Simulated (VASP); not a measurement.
Data:

```yaml
crystal:
  lattice:
    - [4.24646, 0.00000, 0.00000]
    - [-2.12323, 3.67754, 0.00000]
    - [0.00000, 0.00000, 36.00906]
  atoms:
    - { symbol: Cd, position: [0.66667, 0.33333, 0.80015] }
    - { symbol: Cd, position: [0.33333, 0.66667, 0.19985] }
    - { symbol: Cd, position: [0.00000, 0.00000, 0.40006] }
    - { symbol: Cd, position: [0.00000, 0.00000, 0.59994] }
    - { symbol: Cd, position: [0.00000, 0.00000, 0.00000] }
    - { symbol: I, position: [0.66667, 0.33333, 0.95268] }
    - { symbol: I, position: [0.33333, 0.66667, 0.04732] }
    - { symbol: I, position: [0.66667, 0.33333, 0.15256] }
    - { symbol: I, position: [0.33333, 0.66667, 0.84744] }
    - { symbol: I, position: [0.33333, 0.66667, 0.44731] }
    - { symbol: I, position: [0.66667, 0.33333, 0.55269] }
    - { symbol: I, position: [0.66667, 0.33333, 0.35268] }
    - { symbol: I, position: [0.33333, 0.66667, 0.64732] }
    - { symbol: I, position: [0.00000, 0.00000, 0.75280] }
    - { symbol: I, position: [0.00000, 0.00000, 0.24720] }
```

All values below come from PBE GGA, VASP's PBE PAW potentials (set 64) (plane waves; VASP 6.6.1). Numerical set-up: LREAL = Auto, 300 eV cut-off, 7×7×1 Γ-centred mesh, Gaussian smearing of 0.010 eV, potentials Cd I.

At this cut-off the stress carries a Pulay error, which pulls relaxed volumes low.

Give the stress tensor in GPa (positive for a compressed cell).

```
1.82  0.00  0.00
0.00  1.82  0.00
0.00  0.00  1.59
```
The pressure is its mean diagonal, 1.74 GPa.

The structure comes from a computed database's CdI2 entry; how it stands against other phases isn't given here. The cell was not relaxed at this level.
